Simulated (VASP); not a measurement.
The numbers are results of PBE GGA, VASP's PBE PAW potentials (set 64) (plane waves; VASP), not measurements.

Input for VASP

File POSCAR:
```
Ni3Al
1.0
  3.5700000000   0.0000000000   0.0000000000
  0.0000000000   3.5700000000   0.0000000000
  0.0000000000   0.0000000000   3.5700000000
Al Ni
1 3
direct
 -0.0096590000  -0.0153290000  -0.0042950000
  0.0149360000   0.4995400000   0.4994060000
  0.5019970000   0.0042130000   0.5039440000
  0.4927270000   0.5115760000   0.0009460000
```

### INCAR
```
ALGO = Normal
EDIFF = 1E-6
ENCUT = 300
GGA = PE
ISIF = 2
ISMEAR = 0
ISPIN = 2
LASPH = .True.
LCHARG = .False.
LMAXMIX = 4
LORBIT = 11
LREAL = .False.
LWAVE = .False.
MAGMOM = 0.0 3*0.5
NELM = 100
PREC = Accurate
SIGMA = 0.136
SYSTEM = Ni3Al
```

**KPOINTS**
```
Automatic mesh
0
Gamma
7 7 7
0 0 0
```

POTCAR, in this order: Al Ni (PBE.64 set). Program: vasp_std.

What VASP printed:

OUTCAR:
```
 ion  position               nearest neighbor table
   1  0.990  0.985  0.996-   4 2.45   4 2.46   3 2.48   2 2.48   2 2.50   3 2.52   3 2.53   2 2.55
                             2 2.57   3 2.58   4 2.59   4 2.60
   2  0.015  0.500  0.499-   4 2.47   4 2.47   1 2.48   3 2.48   1 2.50   3 2.50   3 2.55   1 2.55
                             3 2.57   1 2.57   4 2.58   4 2.59
   3  0.502  0.004  0.504-   1 2.48   2 2.48   4 2.50   2 2.50   4 2.51   1 2.52   1 2.53   4 2.54
                             2 2.55   4 2.55   2 2.57   1 2.58
   4  0.493  0.512  0.001-   1 2.45   1 2.46   2 2.47   2 2.47   3 2.50   3 2.51   3 2.54   3 2.55
                             2 2.58   2 2.59   1 2.59   1 2.60
  LATTYP: Found a simple cubic cell.
 ALAT       =     3.5700000000
 Subroutine PRICEL returns:
 Original cell was already a primitive cell.
 Subroutine GETGRP returns: Found  1 space group operations
The static configuration has the point symmetry C_1 .
The dynamic configuration has the point symmetry C_1 .
The overall configuration has the point symmetry C_1 .
 Subroutine INISYM returns: Found  1 space group operations
 Subroutine IBZKPT returns following result:
 Found    172 irreducible k-points:

 Following reciprocal coordinates:
            Coordinates               Weight
  0.000000  0.000000  0.000000      1.000000
  0.142857  0.000000  0.000000      2.000000
  0.000000  0.142857  0.000000      2.000000
  0.000000  0.000000  0.142857      2.000000
  0.285714  0.000000  0.000000      2.000000
  0.000000  0.285714  0.000000      2.000000
  0.000000  0.000000  0.285714      2.000000
  0.428571  0.000000  0.000000      2.000000
  0.000000  0.428571  0.000000      2.000000
  0.000000  0.000000  0.428571      2.000000
  0.142857  0.142857  0.000000      2.000000
  0.000000  0.142857  0.142857      2.000000
  0.142857  0.000000  0.142857      2.000000
 -0.142857  0.142857  0.000000      2.000000
 -0.142857  0.000000  0.142857      2.000000
  0.000000 -0.142857  0.142857      2.000000
  0.285714  0.142857  0.000000      2.000000
...
```

File OSZICAR:
```
       N       E                     dE             d eps       ncg     rms          rms(c)
DAV:   1     0.143585597888E+03    0.14359E+03   -0.10166E+04 14608   0.129E+03
DAV:   2    -0.196808288312E+02   -0.16327E+03   -0.15584E+03 14448   0.294E+02
DAV:   3    -0.258804671387E+02   -0.61996E+01   -0.59055E+01 16140   0.773E+01
DAV:   4    -0.259794489061E+02   -0.98982E-01   -0.98660E-01 16538   0.851E+00
DAV:   5    -0.259825698965E+02   -0.31210E-02   -0.31204E-02 16916   0.147E+00    0.193E+01
DAV:   6    -0.269870091916E+02   -0.10044E+01   -0.64989E+01 16109   0.126E+02    0.210E+01
DAV:   7    -0.219294056387E+02    0.50576E+01   -0.18683E+01 16227   0.677E+01    0.251E+00
DAV:   8    -0.219225156574E+02    0.68900E-02   -0.43071E-01 17891   0.891E+00    0.204E+00
DAV:   9    -0.219178034744E+02    0.47122E-02   -0.13896E-01 18825   0.130E+01    0.193E+00
DAV:  10    -0.218871263338E+02    0.30677E-01   -0.53239E-02 18431   0.704E+00    0.567E-01
DAV:  11    -0.218882976442E+02   -0.11713E-02   -0.83629E-03 18082   0.132E+00    0.353E-01
DAV:  12    -0.218887193568E+02   -0.42171E-03   -0.18330E-03 17964   0.142E+00    0.297E-01
DAV:  13    -0.218893412138E+02   -0.62186E-03   -0.38399E-03 18254   0.122E+00    0.126E-01
DAV:  14    -0.218893924204E+02   -0.51207E-04   -0.60241E-04 16637   0.438E-01    0.327E-02
DAV:  15    -0.218893945188E+02   -0.20984E-05   -0.56644E-05 16591   0.940E-02    0.154E-02
DAV:  16    -0.218893945166E+02    0.21955E-08   -0.22039E-06 10963   0.215E-02
   1 F= -.21889395E+02 E0= -.21873259E+02  d E =-.322718E-01  mag=     0.7189
```

OUTCAR:
```
------------------------ aborting loop because EDIFF is reached ----------------------------------------
  FORCE on cell =-STRESS in cart. coord.  units (eV):
  Direction    XX          YY          ZZ          XY          YZ          ZX
  --------------------------------------------------------------------------------------
  Total        0.0472526     -0.0321326      0.0150275     -0.0028510     -0.0041516      0.0159507
  in kB        1.6639153     -1.1314915      0.5291661     -0.1003940     -0.1461903      0.5616762
  external PRESSURE =       0.3538633 kB  Pullay stress =       0.0000000 kB
  volume of cell :       45.50
      direct lattice vectors                 reciprocal lattice vectors
     3.570000000  0.000000000  0.000000000     0.280112045  0.000000000  0.000000000
     0.000000000  3.570000000  0.000000000     0.000000000  0.280112045  0.000000000
     0.000000000  0.000000000  3.570000000     0.000000000  0.000000000  0.280112045
 POSITION                                       TOTAL-FORCE (eV/Angst)
 -----------------------------------------------------------------------------------
      3.53552      3.51528      3.55467         0.170818      0.566075      0.162387
      0.05332      1.78336      1.78288        -0.506130     -0.131109     -0.025988
      1.79213      0.01504      1.79908         0.027795      0.064300     -0.164600
      1.75904      1.82633      0.00338         0.307517     -0.499266      0.028201
 -----------------------------------------------------------------------------------
    total drift:                               -0.000644      0.000711      0.000910
  FREE ENERGIE OF THE ION-ELECTRON SYSTEM (eV)
  ---------------------------------------------------
  free  energy   TOTEN  =       -21.8893945166 eV

  energy  without entropy=      -21.8571227448  energy(sigma->0) =      -21.87325863

 total charge

# of ion       s       p       d       tot
------------------------------------------
    1        0.409   0.395   0.000   0.804
    2        0.491   0.512   8.363   9.366
    3        0.490   0.511   8.363   9.364
    4        0.492   0.513   8.365   9.370
--------------------------------------------------
tot          1.882   1.931  25.092  28.904

 magnetization (x)

# of ion       s       p       d       tot
------------------------------------------
    1       -0.000  -0.008   0.000  -0.008
    2       -0.003  -0.009   0.269   0.257
    3       -0.003  -0.009   0.268   0.256
    4       -0.003  -0.009   0.267   0.255
--------------------------------------------------
tot         -0.009  -0.034   0.804   0.760
```
(Selected blocks of OUTCAR.)

### OUTCAR
```
 val. band max:        9.3912643758   @ k =  -0.2857  -0.4286   0.4286

 cond. band min:       9.4130022983   @ k =   0.0000   0.0000   0.1429


 Fermi energy:         9.3958618297

 spin component 1

 k-point     1 :       0.0000    0.0000    0.0000
  band No.  band energies     occupation
      1      -0.5041      1.00000
      2       5.1414      1.00000
      3       5.7896      1.00000
      4       5.8036      1.00000
      5       6.1364      1.00000
      6       6.1440      1.00000
      7       6.1455      1.00000
      8       8.0172      1.00000
      9       8.0276      1.00000
     10       8.0356      1.00000
     11       8.8127      1.00000
     12       8.8334      1.00000
     13       9.1136      0.99833
     14       9.2933      0.85689
     15       9.3039      0.83055
     16       9.3050      0.82762
     17      10.2711      0.00000
     18      10.2894      0.00000
     19      10.3098      0.00000
     20      15.8811      0.00000
     21      15.8986      0.00000

 k-point     2 :       0.1429    0.0000    0.0000
  band No.  band energies     occupation
      1      -0.2572      1.00000
      2       5.1926      1.00000
      3       5.6541      1.00000
      4       5.9466      1.00000
      5       6.1687      1.00000
      6       6.1861      1.00000
      7       6.2067      1.00000
      8       7.8882      1.00000
      9       7.8976      1.00000
     10       7.9712      1.00000
     11       8.6510      1.00000
     12       8.8314      1.00000
     13       8.8757      1.00000
     14       8.8802      1.00000
     15       9.0414      0.99989
     16       9.3045      0.82906
     17       9.4588      0.25628
     18      11.0056      0.00000
     19      11.0195      0.00000
     20      15.8824      0.00000
     21      16.3002      0.00000

 k-point     3 :       0.0000    0.1429    0.0000
  band No.  band energies     occupation
      1      -0.2574      1.00000
...
```

At this cut-off the stress carries a Pulay error, which pulls relaxed volumes low.

The structure is a typed Ni3Al crystal (Pm-3m). The cell was not relaxed at this level, atoms are displaced from their ideal sites.
